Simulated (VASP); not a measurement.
Data:

```
CdI2
1.0
    2.16515    -3.75014     0.00000
    2.16515     3.75014     0.00000
    0.00000     0.00000     7.40816
Cd I
1 2
Direct
  0.00000   0.00000   0.00000
  0.33333   0.66667   0.23190
  0.66667   0.33333   0.76810
```

These are PBE GGA, VASP's PBE PAW potentials (set 64) (plane waves; VASP) values and carry that method's errors. Settings: 480 eV cut-off, 6×6×4 Γ-centred mesh, Gaussian smearing of 0.050 eV, potentials Cd I.

Without a dispersion term in the relaxation, distances and binding between the weakly bound layers, chains or molecules are unreliable, and so is what depends on them.

Each relaxation starts from this cell; other phases were not tried.

Problem. The cell is relaxed at 10 GPa. What happens?

Solution. The volume per atom goes from 40.10 to 28.82 Å³ (-28.1 %), and the cell becomes a = 3.994 Å, b = 3.994 Å, c = 6.258 Å, α = 90.00°, β = 90.00°, γ = 120.00°, space group P-3m1. The gap on the mesh goes from 2.41 to 1.83 eV.

Problem. The cell is relaxed at 15 GPa. What happens?

Solution. The volume per atom goes from 40.10 to 26.93 Å³ (-32.8 %), and the cell becomes a = b = 3.8854 Å, c = 6.1805 Å, α = β = 90.00°, γ = 120.00°, space group P-3m1. The gap on the mesh goes from 2.41 to 1.51 eV.

Failed runs are left out, and for metals the shear rows, which the mesh's noise covers.

The compound is CdI2 in the 1T layered structure.
